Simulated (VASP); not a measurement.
```xyz
6
Lattice="1.5300 -2.6500 0.0000 1.5300 2.6500 0.0000 0.0000 0.0000 11.8227" Properties=species:S:1:pos:R:3 pbc="T T T"
Mo     1.5300     0.8833     2.9557
Mo     1.5300    -0.8833     8.8670
S      1.5300     0.8833    10.3893
S      1.5300    -0.8833     4.4779
S      1.5300    -0.8833     1.4334
S      1.5300     0.8833     7.3447
```

Calculation: LDA (Ceperley-Alder, Perdew-Zunger), VASP's LDA PAW potentials (set 64) (plane waves; VASP). Run with 520 eV cut-off, 10×10×3 Γ-centred mesh, Gaussian smearing of 0.050 eV, potentials Mo_sv S.

The ions and cell shape at fixed volume are relaxed. Predict the relaxed structure.

```xyz
6
Lattice="1.5465 -2.6787 0.0000 1.5465 2.6787 0.0000 0.0000 0.0000 11.5707" Properties=species:S:1:pos:R:3 pbc="T T T"
Mo     1.5465     0.8929     2.8927
Mo     1.5465    -0.8929     8.6780
S      1.5465     0.8929    10.2360
S      1.5465    -0.8929     4.4506
S      1.5465    -0.8929     1.3347
S      1.5465     0.8929     7.1201
```
Space group P6_3/mmc (194), at a tolerance of 0.03 Å.

How much energy does the relaxation gain?

The energy (σ→0) changes by -24.5 meV/atom, in 8 ionic steps.

| step | E(σ→0) (eV) | max force (eV/Å) | pressure (GPa) | volume (Å³) |
|---|---|---|---|---|
| 1 | -48.7411 | 1.147 | 11.85 | 95.87 |
| 2 | -48.8394 | 0.164 | 4.95 | 95.87 |
| 3 | -48.8445 | 0.063 | 6.14 | 95.87 |
| 4 | -48.8823 | 0.038 | 4.83 | 95.87 |
| 5 | -48.8882 | 0.019 | 4.14 | 95.87 |
| 6 | -48.8882 | 0.018 | 4.10 | 95.87 |
| 7 | -48.8882 | 0.014 | 3.94 | 95.87 |
| 8 | -48.8883 | 0.000 | 4.00 | 95.87 |

The compound is MoS2 in the 2H layered structure. This cell is one point of a volume scan, at 0.94 of the reference volume. Symmetry was kept, so distortions that lower it aren't found.
